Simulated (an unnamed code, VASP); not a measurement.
# GaP (honeycomb GaP, 1 layer) in two plane-wave programs, part 2 of 2

Wanted: the spread between two codes on one cell, functional and k mesh. Of the first pair: The structure shown is the start of the unnamed-code relaxation below; VASP solves that cell, so the two are compared at the walk's first step.

VASP 6.6.1 and the unnamed code.

So far: Starting point; the unnamed code: relaxation, PBE; VASP: single point, PBE, start cell, pair 1.

### 3. VASP: single point, PBE, start cell, pair 1 (continued)

Level of this step: PBE; plane waves and PAW (P, Ga_d) (VASP).

Numbers of over 12 decimals in the logs are rounded to 6 here.

Parts of OUTCAR (step 3):

```text
ion  position               nearest neighbor table
   1  0.667  0.333  0.487-   2 2.29   2 2.29   2 2.29
   2  0.333  0.667  0.513-   1 2.29   1 2.29   1 2.29

  LATTYP: Found a hexagonal cell.
 ALAT       =     3.9000000000
 C/A-ratio  =     3.9487179487

 Subroutine GETGRP returns: Found  6 space group operations
 (whereof  6 operations were pure point group operations)

The static configuration has the point symmetry C_3v.

 Found     19 irreducible k-points:

   k-points           NKPTS =     19   k-points in BZ     NKDIM =     19   number of bands    NBANDS=     15

   dimension x,y,z NGX =    28 NGY =   28 NGZ =  100
   dimension x,y,z NGXF=    56 NGYF=   56 NGZF=  200

   ENCUT  =  400.0 eV  29.40 Ry    5.42 a.u.   6.36  6.36 25.11*2*pi/ulx,y,z

   NELECT =      18.0000    total number of electrons

 k-points in reciprocal lattice and weights: Automatic mesh
   0.00000000  0.00000000  0.00000000       0.007
   0.08333333  0.00000000  0.00000000       0.042
   0.16666667  0.00000000  0.00000000       0.042
   0.25000000  0.00000000  0.00000000       0.042
   0.33333333  0.00000000  0.00000000       0.042
   0.41666667  0.00000000  0.00000000       0.042
   0.50000000  0.00000000  0.00000000       0.021
   0.08333333  0.08333333  0.00000000       0.042
   0.16666667  0.08333333  0.00000000       0.083
[...]
0.33333333  0.25000000  0.00000000       0.083
   0.33333333  0.33333333  0.00000000       0.014

 dipolmoment           0.000000      0.000000     -0.058326 electrons x Angstroem

 average (electrostatic) potential at core
       1 -91.0187       2 -73.3424

 E-fermi :  -2.5670

 k-point     1 :       0.0000    0.0000    0.0000
  band No.  band energies     occupation
    ...
      5     -17.7581      2.00000
      6     -14.3900      2.00000
      7      -5.6951      2.00000
      8      -3.8629      2.00000
      9      -3.8629      2.00000
     10      -1.7662      0.00000
     11       0.3541      0.00000
     12       1.4393      0.00000
     13       1.4393      0.00000
     14       1.9034      0.00000
    ...

 k-point     2 :       0.0833    0.0000    0.0000
  band No.  band energies     occupation
    ...
      5     -17.7569      2.00000
      6     -14.3192      2.00000
      7      -5.6698      2.00000
      8      -4.5377      2.00000
      9      -3.9998      2.00000
     10      -1.1829      0.00000
     11       0.4369      0.00000
     12       1.3779      0.00000
     13       1.7242      0.00000
     14       1.9969      0.00000
    ...

 k-point     3 :       0.1667    0.0000    0.0000
  band No.  band energies     occupation
    ...
      5     -17.7528      2.00000
      6     -14.1095      2.00000
      7      -6.0872      2.00000
      8      -5.1524      2.00000
      9      -4.3275      2.00000
     10      -0.6102      0.00000
     11       0.5366      0.00000
     12       1.6868      0.00000
     13       2.2107      0.00000
     14       2.3186      0.00000
    ...

  Total       -0.1616945     -0.1616944     -0.0625868      0.0000000     -0.0000000      0.0000000
  in kB       -1.2771007     -1.2771006     -0.4943254      0.0000000     -0.0000000      0.0000000
  external PRESSURE =      -1.0161756 kB  Pullay stress =       0.0000000 kB

  energy-cutoff  :      400.00
  volume of cell :      202.85
      direct lattice vectors                 reciprocal lattice vectors
     3.900000000  0.000000000  0.000000000     0.256410256  0.148038534  0.000000000
    -1.950000000  3.377499000  0.000000000     0.000000000  0.296077068  0.000000000
     0.000000000  0.000000000 15.400000000     0.000000000  0.000000000  0.064935065

 POSITION                                       TOTAL-FORCE (eV/Angst)
 -----------------------------------------------------------------------------------
      1.95000      1.12583      7.50000        -0.000000      0.000000      0.021059
      0.00000      2.25167      7.90000         0.000000     -0.000000     -0.021059
 -----------------------------------------------------------------------------------
    total drift:                               -0.000003      0.000000      0.001652

  FREE ENERGIE OF THE ION-ELECTRON SYSTEM (eV)
  ---------------------------------------------------
  free  energy   TOTEN  =        -8.2613562631 eV

  energy  without entropy=       -8.2613562604  energy(sigma->0) =       -8.26135626

 vacuum level on the upper side and lower side of the slab         1.520         2.321

 total charge
# of ion       s       p       d       tot
------------------------------------------
    1        1.031   1.495   0.000   2.525
    2        0.906   0.782   9.993  11.681
--------------------------------------------------
tot          1.936   2.276   9.993  14.206

[... 3 further parts left out ...]
```

### 4. Side by side

Known differences besides the potentials themselves: the cutoff is 420 eV in the unnamed code and 400 eV in VASP. Total energies have different zeros and are not compared.

The largest component of a force difference here is 6 meV/Å. Where the cell holds vacuum, a pressure given here is an average over it and none of the material.

### 5. The unnamed code: relaxation, PBE

This run makes the geometry at which the two programs are then compared.

The structure compared here is the end of the unnamed-code relaxation.

This is the run of step 2 again, met here at its other cell.

### 6. VASP: single point, PBE, cell relaxed in part, pair 2

The same cell, functional, mesh and smearing now go to VASP, with its own data sets.

INCAR

```
SYSTEM = GaP
PREC = Accurate
ENCUT = 500
EDIFF = 1E-06
NELM = 120
ISMEAR = -1
SIGMA = 0.05
LREAL = .FALSE.
ALGO = Normal
GGA = PE
NBANDS = 15
LORBIT = 11
LWAVE = .FALSE.
LCHARG = .FALSE.
ISIF = 2
LDIPOL = .TRUE.
IDIPOL = 3
DIPOL = 0.5 0.5 0.5
LVHAR = .TRUE.
LASPH = .TRUE.
GGA_COMPAT = .FALSE.
EFERMI = MIDGAP
NELMDL = -8
```

POSCAR

```
GaP
1.0
    3.8976126358      0.0000000000      0.0000000000
   -1.9488063179      3.3754315567      0.0000000000
    0.0000000000      0.0000000000     15.4000000000
P Ga
1 1
Direct
    0.6666666667      0.3333333333      0.4875694758
    0.3333333334      0.6666666666      0.5124305242
```

KPOINTS

```
Automatic mesh
0
Gamma
12 12 1
0 0 0
```

Potentials, in the order of the species: P and Ga_d (PBE family, release 64).

The run is started by

```console
> mpirun -np 1 vasp_std
```

Output:

```text
[... set-up lines as in an earlier step ...]
 entering main loop
       N       E                     dE             d eps       ncg     rms          rms(c)
DAV:   1     0.934603568282E+02    0.93460E+02   -0.74380E+03   570   0.956E+02
DAV:   2     0.835038727528E-01   -0.93377E+02   -0.88495E+02   703   0.212E+02
DAV:   3    -0.838311600057E+01   -0.84666E+01   -0.84250E+01   710   0.683E+01
DAV:   4    -0.875624631477E+01   -0.37313E+00   -0.37277E+00   882   0.147E+01
[...]
DAV:  23    -0.826264154895E+01   -0.69647E-05   -0.62423E-07   564   0.245E-03    0.586E-04
DAV:  24    -0.826264265884E+01   -0.11099E-05   -0.79150E-08   502   0.122E-03    0.680E-04
DAV:  25    -0.826264315883E+01   -0.50000E-06   -0.30150E-08   488   0.845E-04
   1 F= -.82626432E+01 E0= -.82626432E+01  d E =-.299796E-08
```

Hardware: 1 MPI rank of Intel Xeon Platinum 8488C (Sapphire Rapids), shared host.

Parts of OUTCAR (step 6):

```text
  Total       -0.0264806     -0.0264806     -0.0031708      0.0000000      0.0000000      0.0000000
  in kB       -0.2094065     -0.2094065     -0.0250745      0.0000000      0.0000000      0.0000000
  external PRESSURE =      -0.1479625 kB  Pullay stress =       0.0000000 kB

 POSITION                                       TOTAL-FORCE (eV/Angst)
 -----------------------------------------------------------------------------------
      1.94881      1.12514      7.50857        -0.000000      0.000000     -0.004982
      0.00000      2.25029      7.89143         0.000000     -0.000000      0.004982
 -----------------------------------------------------------------------------------
    total drift:                               -0.000003      0.000002      0.000384

  FREE ENERGIE OF THE ION-ELECTRON SYSTEM (eV)
  ---------------------------------------------------
  free  energy   TOTEN  =        -8.2626431588 eV

  energy  without entropy=       -8.2626431558  energy(sigma->0) =       -8.26264316

[... 1 part as in an earlier step ...]

[... 2 further parts left out ...]
[key lines of the parts left out:]
E-fermi :  -2.5688
```

### 7. Side by side

What differs besides the data sets and the points named for the pairs above, as far as they apply: the cutoff is 420 eV in the unnamed code and 500 eV in VASP; the unnamed code's pressure holds a Pulay correction, VASP's none. Total energies have different zeros and are not compared.

Compared:

```csv
quantity,unnamed code,VASP,difference
pressure (GPa),0.00,-0.01,+0.01
gap on the k mesh (eV),1.637,1.648,-0.011
```

The largest component of a force difference here is 6 meV/Å. A gap on the mesh is an upper bound, since the band edges may lie between its points. Where the cell holds vacuum, a pressure given here is an average over it and none of the material.

### 8. What came out

| Property | Result |
| --- | --- |
| r.m.s. force difference (single point, PBE, start cell, pair 1) | 3.5 meV/Å |
| difference in gap on the k mesh (single point, PBE, cell relaxed in part, pair 2) | -0.011 eV |

**Reading.** The r.m.s. force difference is 3.5 meV/Å (single point, PBE, start cell, pair 1), within the 12 meV/Å picked in this series as the mark of a large difference. How closely two codes agree says nothing of how well the functional describes the real material.

[Lines on the potential files, build, host, timing and source positions are cut from VASP's logs without a mark.]

[Logs are printed without paths, hosts, clocks, repeated set-up lines and the standing remarks that a program may print on its own settings, such as how far it seeks lower states.]

[Hosts, paths, dates, database ids (printed as entryN), source tags and the programs' standing remarks are cut or masked in the printed files.]

[VASP runs that did not converge can be left out without a line of their own.]
